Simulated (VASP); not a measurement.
A convergence study with VASP on EuO (rock salt): one setting is varied, all else stays as given below, so the limit is that of these other settings.

```xyz
2
Lattice="0.0000 2.5700 2.5700 2.5700 0.0000 2.5700 2.5700 2.5700 0.0000" Properties=species:S:1:pos:R:3 pbc="T T T"
Eu     0.0000     0.0000     0.0000
O      2.5700     2.5700     2.5700
```

All values below come from PBE GGA, VASP's PBE PAW potentials (set 64) (plane waves; VASP). The tightest run used: 700 eV cut-off, 8×8×8 Γ-centred mesh, Gaussian smearing of 0.010 eV, potentials Eu_2 O.

The 4f electrons are frozen in the core of the lanthanide potential, so 4f levels, which can set the real gap, and their magnetism are missing. The Γ modes are without LO–TO splitting, so the highest one is the transverse optical mode; the longitudinal one lies higher.

Question: The settings run are ENCUT = 300; ENCUT = 400; ENCUT = 500; ENCUT = 600; ENCUT = 700. From which on does the highest Γ mode stay within 5 cm⁻¹ of the tightest run?

Answer: From ENCUT = 400 on: it is off by 1.8 there and by no more than 5 in any finer run, while ENCUT = 300 is off by 6.5.
| setting | mean ε∞ | highest Γ mode (cm⁻¹) | plane waves | difference judged (cm⁻¹) |
|---|---|---|---|---|
| ENCUT = 300 | 4.02 | 108.6 | 415 | 6.5 |
| ENCUT = 400 | 4.07 | 113.2 | 636 | 1.8 |
| ENCUT = 500 | 4.08 | 115.2 | 887 | 0.2 |
| ENCUT = 600 | 4.08 | 113.5 | 1158 | 1.6 |
| ENCUT = 700 | 4.08 | 115.0 | 1458 | 0.0 |

Left out are rungs that failed or repeat a setting and relaxations that didn't move; long series are thinned to 24 rows.

The compound is EuO in the rock salt structure. The cell was not relaxed at this level: at 700 eV it is under a tension of about 8.7 GPa, which softens the optical mode.
